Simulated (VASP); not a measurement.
```
CELL_PARAMETERS angstrom
      0.00000     2.32365     2.32365
      2.32365     0.00000     2.32365
      2.32365     2.32365     0.00000
ATOMIC_POSITIONS crystal
  Hf 0.95696 0.95696 0.04304
  C  0.50000 0.50000 0.50000
```

These are PBE GGA, VASP's PBE PAW potentials (set 64) (plane waves; VASP) values and carry that method's errors. Settings: 600 eV cut-off, 12×12×12 Γ-centred mesh, first-order Methfessel-Paxton smearing of 0.10 eV, potentials Hf_pv C.

Unless said otherwise, spin-orbit coupling is left out, though it shifts the bands of the heavy elements here.

Problem. Predict the energy per atom (σ→0), pressure, largest force, band gap (on the k-mesh) with the smallest direct gap where there is one.

Solution. 
```
Property                                                     Value
------------------------  ----------------------------------------
band gap (on the k-mesh)  none (metal, semimetal or under 0.01 eV)
energy per atom (σ→0)                              -10.446 eV/atom
pressure                                                  3.65 GPa
largest force                                           1.732 eV/Å
```

The compound is HfC in the rock salt structure. This cell was strained or had an atom moved on purpose.
